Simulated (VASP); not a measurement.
# NaMgBr3 (perovskite type (invented)) in VASP: notebook

The runs below take NaMgBr3 (perovskite type (invented)) through single point, relaxation of cell and atoms, with PBE.

All numbers are computed with VASP 6.6.1; they aren't measurements. Logs are shortened: lines on timing, memory, paths and dates and some standing lists are left out, and cuts for length are marked.

**1. The cell of the first run**

The structure is cubic, space group Pm-3m (No. 221). The conventional cell has a = 5.312 Å, b = 5.312 Å, c = 5.312 Å, α = 90.00°, β = 90.00°, γ = 90.00°. Na (site symmetry m-3m) has 12 Br at 3.76 Å and 8 Mg at 4.60 Å within 4.9 Å. Within 3.5 Å of Mg (site symmetry m-3m) lie 6 Br at 2.66 Å. Within 3.5 Å of Br (site symmetry 4/mmm) lie 2 Mg at 2.66 Å.

**2. Single point, PBE**

The input, INCAR:

```
PREC = Accurate ; ENCUT = 520
EDIFF = 1E-6 ; ISMEAR = 0
SIGMA = 0.02 ; LREAL = False
LASPH = True ; NELM = 60
ALGO = Normal ; ISIF = 2
LWAVE = False ; LCHARG = False
GGA = PE ; NBANDS = 23
```

The input, KPOINTS:

```
Automatic mesh
0
Gamma
  4 4 4
```

The input, POSCAR:

```
NaMgBr3
1.0
    5.3124712926      0.0000000000      0.0000000000
    0.0000000000      5.3124712926      0.0000000000
    0.0000000000      0.0000000000      5.3124712926
Na Mg Br
1 1 3
Direct
    0.0000000000      0.0000000000      0.0000000000
    0.5000000000      0.5000000000      0.5000000000
    0.5000000000      0.5000000000      0.0000000000
    0.5000000000      0.0000000000      0.5000000000
    0.0000000000      0.5000000000      0.5000000000
```

Potentials or basis: VASP PAW PBE potentials, release 64 (Na_pv, Mg, Br).

Started as:

```console
$ cat potpaw_PBE.64/Na_pv/POTCAR potpaw_PBE.64/Mg/POTCAR potpaw_PBE.64/Br/POTCAR > POTCAR
$ mpirun -np 1 vasp_std > vasp.out
```

OUTCAR:

```text
PREC = Accurate
   ENCUT = 520
   EDIFF = 1E-6
   ISMEAR = 0
   LREAL = False
   LASPH = True
   NELM = 60
   ISIF = 2
   GGA = PE

 ion  position               nearest neighbor table
   1  0.000  0.000  0.000-
   2  0.500  0.500  0.500-   3 2.66   4 2.66   5 2.66   3 2.66   4 2.66   5 2.66
   3  0.500  0.500  0.000-   2 2.66   2 2.66
   4  0.500  0.000  0.500-   2 2.66   2 2.66
   5  0.000  0.500  0.500-   2 2.66   2 2.66

  LATTYP: Found a simple cubic cell.
 ALAT       =     5.3124712926

  Lattice vectors:

 A1 = (   5.3124712926,   0.0000000000,   0.0000000000)
 A2 = (   0.0000000000,   5.3124712926,   0.0000000000)
 A3 = (   0.0000000000,   0.0000000000,   5.3124712926)

Analysis of symmetry for initial positions (statically):
=====================================================================
 Subroutine PRICEL returns:
 Original cell was already a primitive cell.

 Routine SETGRP: Setting up the symmetry group for a
 simple cubic supercell.

 Subroutine GETGRP returns: Found 48 space group operations
 (whereof 48 operations were pure point group operations)
 out of a pool of 48 trial point group operations.

The static configuration has the point symmetry O_h .

Analysis of symmetry for dynamics (positions and initial velocities):
=====================================================================
 Subroutine PRICEL returns:
 Original cell was already a primitive cell.

 Routine SETGRP: Setting up the symmetry group for a
 simple cubic supercell.

 Subroutine GETGRP returns: Found 48 space group operations
 (whereof 48 operations were pure point group operations)
 out of a pool of 48 trial point group operations.

The dynamic configuration has the point symmetry O_h .

 Subroutine INISYM returns: Found 48 space group operations
 (whereof 48 operations are pure point group operations),
 and found     1 'primitive' translations

----------------------------------------------------------------------------------------

                                     Primitive cell

  volume of cell :     149.9304

  direct lattice vectors                    reciprocal lattice vectors
     5.312471293  0.000000000  0.000000000     0.188236311  0.000000000  0.000000000
     0.000000000  5.312471293  0.000000000     0.000000000  0.188236311  0.000000000
     0.000000000  0.000000000  5.312471293     0.000000000  0.000000000  0.188236311

  length of vectors
     5.312471293  5.312471293  5.312471293     0.188236311  0.188236311  0.188236311

  position of ions in fractional coordinates (direct lattice)
     0.000000000  0.000000000  0.000000000
     0.500000000  0.500000000  0.500000000
     0.500000000  0.500000000  0.000000000
     0.500000000  0.000000000  0.500000000
     0.000000000  0.500000000  0.500000000

  ion indices of the primitive-cell ions
   primitive index   ion index
                 1           1
                 2           2
                 3           3
                 4           4
                 5           5

----------------------------------------------------------------------------------------

 KPOINTS: Automatic mesh

Automatic generation of k-mesh.
 Grid dimensions read from file:
 generate k-points for:    4    4    4

 Generating k-lattice:

  Cartesian coordinates                     Fractional coordinates (reciprocal lattice)
     0.047059078  0.000000000  0.000000000     0.250000000  0.000000000  0.000000000
     0.000000000  0.047059078  0.000000000     0.000000000  0.250000000  0.000000000
     0.000000000  0.000000000  0.047059078     0.000000000  0.000000000  0.250000000

  Length of vectors
     0.047059078  0.047059078  0.047059078

  Shift w.r.t. Gamma in fractional coordinates (k-lattice)
     0.000000000  0.000000000  0.000000000

 Subroutine IBZKPT returns following result:
 ===========================================

 Found     10 irreducible k-points:

 Following reciprocal coordinates:
            Coordinates               Weight
  0.000000  0.000000  0.000000      1.000000
  0.250000  0.000000  0.000000      6.000000
  0.500000  0.000000  0.000000      3.000000
  0.250000  0.250000  0.000000     12.000000
  0.500000  0.250000  0.000000     12.000000
  0.500000  0.500000  0.000000      3.000000
  0.250000  0.250000  0.250000      8.000000
  0.500000  0.250000  0.250000     12.000000
  0.500000  0.500000  0.250000      6.000000
  0.500000  0.500000  0.500000      1.000000
   k-points           NKPTS =     10   k-points in BZ     NKDIM =     10   number of bands    NBANDS=     23
   number of dos      NEDOS =    301   number of ions     NIONS =      5
   total plane-waves  NPLWV =  64000
   dimension x,y,z NGX =    40 NGY =   40 NGZ =   40
   dimension x,y,z NGXF=    80 NGYF=   80 NGZF=   80
   ions per type =               1   1   3
   NGX,Y,Z   is equivalent  to a cutoff of  12.52, 12.52, 12.52 a.u.
   NGXF,Y,Z  is equivalent  to a cutoff of  25.03, 25.03, 25.03 a.u.
 SYSTEM =  unknown system
   PREC   = accura    normal or accurate (medium, high low for compatibility)
   ISTART =      0    job   : 0-new  1-cont  2-samecut
   ICHARG =      2    charge: 1-file 2-atom 10-const
   ISPIN  =      1    spin polarized calculation?
   LNONCOLLINEAR =      F non collinear calculations
   LSORBIT =      F    spin-orbit coupling
   LASPH  =      T    aspherical Exc in radial PAW
   ENCUT  =  520.0 eV  38.22 Ry    6.18 a.u.   9.88  9.88  9.88*2*pi/ulx,y,z
   NELM   =     60;   NELMIN=  2; NELMDL= -5     # of ELM steps
   EDIFF  = 0.1E-05   stopping-criterion for ELM
   LREAL  =      F    real-space projection
   EDIFFG = 0.1E-04   stopping-criterion for IOM
   NSW    =      0    number of steps for IOM
   IBRION =     -1    ionic relax: 0-MD 1-quasi-New 2-CG
   NFREE  =      0    steps in history (QN), initial steepest desc. (CG)
   ISIF   =      2    stress and relaxation
   ISYM   =      2    0-nonsym 1-usesym 2-fastsym
   POTIM  = 0.5000    time-step for ionic-motion
   TEBEG  =    0.0;   TEEND  =   0.0 temperature during run
   PSTRESS=    0.0 pullay stress
   NELECT =      30.0000    total number of electrons
   NUPDOWN=      -1.0000    fix difference up-down
   EMIN   =  10.00;   EMAX   =-10.00  energy-range for DOS
   EFERMI =   0.00;   METHOD = LEGACY
   ISMEAR =     0;   SIGMA  =   0.02  broadening in eV -4-tet -1-fermi 0-gaus
   EFERMI_NEDOS =   21; number of points for ismear=-14 and -15
   IALGO  =     38    algorithm
   IMIX   =      4    mixing-type and parameters
     AMIX     =   0.40;   BMIX     =  1.00
     AMIX_MAG =   1.60;   BMIX_MAG =  1.00
  volume/ion in A,a.u.               =      29.99       202.36
  Fermi-wavevector in a.u.,A,eV,Ry     =   0.957529  1.809468 12.474665  0.916862
  Thomas-Fermi vector in A             =   2.086555
   LORBIT       =      0    0 simple, 1 ext, 2 COOP (PROOUT), +10 PAW based schemes
   GGA     = PE    functional components
   LHFCALC =     F    Hartree Fock is set to
   AEXX    =    0.0000 exact exchange contribution
   IVDW    =     0    specifies the selected vdW correction
   LEPSILON=     F    determine dielectric tensor
   LRPA    =     F    only Hartree local field effects (RPA)
 non-spin polarized calculation
 Gauss-broadening in eV      SIGMA  =   0.02
  energy-cutoff  :      520.00
  volume of cell :      149.93
 maximum number of plane-waves:      4076
 NGX is ok and might be reduce to    40
   NGX = 19   NGY = 19   NGZ = 19

 number of electron      29.9999981 magnetization

 Free energy of the ion-electron system (eV)
  ---------------------------------------------------
  ext. energy  EPLUGINS =         0.00000000
  ---------------------------------------------------
  free energy    TOTEN  =       -14.61048432 eV

  energy without entropy =      -14.61048432  energy(sigma->0) =      -14.61048432

 E-fermi :  -0.0179     XC(G=0):  -7.6848

 val. band max:       -0.1493389339   @ k =   0.5000   0.5000   0.5000
 cond. band min:       2.5835882246   @ k =   0.0000   0.0000   0.0000
 fundamental gap:      2.7329271585
 Fermi energy:        -0.0178961605

 k-point     1 :       0.0000    0.0000    0.0000
  band No.  band energies     occupation
      1     -23.6716      2.00000
      2     -23.6716      2.00000
      3     -23.6716      2.00000
      4     -13.9481      2.00000
      5     -13.1946      2.00000
      6     -13.1946      2.00000
[... 15 lines left out ...]
     22       6.9024      0.00000
     23       9.3458      0.00000

 k-point     2 :       0.2500    0.0000    0.0000
  band No.  band energies     occupation
      1     -23.6717      2.00000
      2     -23.6716      2.00000
      3     -23.6716      2.00000
      4     -13.8578      2.00000
      5     -13.2916      2.00000
      6     -13.1916      2.00000
[... 15 lines left out ...]
     22       7.6545      0.00000
     23       9.1705      0.00000

 k-point     3 :       0.5000    0.0000    0.0000
  band No.  band energies     occupation
      1     -23.6718      2.00000
      2     -23.6716      2.00000
      3     -23.6716      2.00000
      4     -13.7133      2.00000
      5     -13.4431      2.00000
      6     -13.1886      2.00000
[... 15 lines left out ...]
     22       7.8671      0.00000
     23       8.8272      0.00000
[... 131 lines left out ...]
 k-point     9 :       0.5000    0.5000    0.2500
  band No.  band energies     occupation
      1     -23.6718      2.00000
      2     -23.6718      2.00000
      3     -23.6717      2.00000
      4     -13.4415      2.00000
      5     -13.4280      2.00000
      6     -13.4280      2.00000
[... 15 lines left out ...]
     22       7.8901      0.00000
     23       8.5518      0.00000

 k-point    10 :       0.5000    0.5000    0.5000
  band No.  band energies     occupation
      1     -23.6718      2.00000
      2     -23.6718      2.00000
      3     -23.6718      2.00000
      4     -13.4234      2.00000
      5     -13.4234      2.00000
      6     -13.4234      2.00000
[... 15 lines left out ...]
     22       8.6380      0.00000
     23       9.4763      0.00000

------------------------ aborting loop because EDIFF is reached ----------------------------------------

  FORCE on cell =-STRESS in cart. coord.  units (eV):
  Direction    XX          YY          ZZ          XY          YZ          ZX
  --------------------------------------------------------------------------------------
  -------------------------------------------------------------------------------------
  Total       -0.0517337     -0.0517337     -0.0517337      0.0000000      0.0000000      0.0000000
  in kB       -0.5528333     -0.5528333     -0.5528333      0.0000000      0.0000000      0.0000000
  external PRESSURE =      -0.5528333 kB  Pullay stress =       0.0000000 kB

 VOLUME and BASIS-vectors are now :
 -----------------------------------------------------------------------------
  energy-cutoff  :      520.00
  volume of cell :      149.93
      direct lattice vectors                 reciprocal lattice vectors
     5.312471293  0.000000000  0.000000000     0.188236311  0.000000000  0.000000000
     0.000000000  5.312471293  0.000000000     0.000000000  0.188236311  0.000000000
     0.000000000  0.000000000  5.312471293     0.000000000  0.000000000  0.188236311

 POSITION                                       TOTAL-FORCE (eV/Angst)
 -----------------------------------------------------------------------------------
      0.00000      0.00000      0.00000         0.000000      0.000000      0.000000
      2.65624      2.65624      2.65624         0.000000      0.000000      0.000000
      2.65624      2.65624      0.00000         0.000000      0.000000      0.000000
      2.65624      0.00000      2.65624         0.000000      0.000000      0.000000
      0.00000      2.65624      2.65624         0.000000      0.000000      0.000000
 -----------------------------------------------------------------------------------
    total drift:                                0.000000     -0.000000     -0.000000

  FREE ENERGIE OF THE ION-ELECTRON SYSTEM (eV)
  ---------------------------------------------------
  free  energy   TOTEN  =       -14.6104843199 eV

  energy  without entropy=      -14.6104843199  energy(sigma->0) =      -14.61048432
```

Wall time 21 s (1 thread of Intel Xeon Platinum 8559C (Emerald Rapids), shared host); peak memory 0.25 GiB.

Results:

```
Free energy            : -14.6105 eV
Pressure               : -0.1 GPa
Band gap on the k mesh : 2.73 eV, indirect (least direct gap 3.26 eV)
```

Levels at points of the mesh, in eV from the valence-band top:
```
           k point  band 11  band 12  band 13  band 14  band 15  band 16  band 17  band 18  band 19  band 20
(0.00, 0.00, 0.00)    -0.79    -0.79    -0.53    -0.53    -0.53     2.73     3.21     7.05     7.05     7.05
(0.50, 0.00, 0.00)    -1.26    -1.26    -1.01    -0.62    -0.62     4.97     5.03     5.57     7.53     7.76
(0.50, 0.50, 0.00)    -1.39    -1.23    -1.23    -1.12    -0.01     5.25     6.78     6.78     6.89     6.93
(0.50, 0.50, 0.50)    -1.10    -1.10     0.00     0.00     0.00     3.89     5.85     5.85     5.85     8.79
```

[end of part 1 of 2]
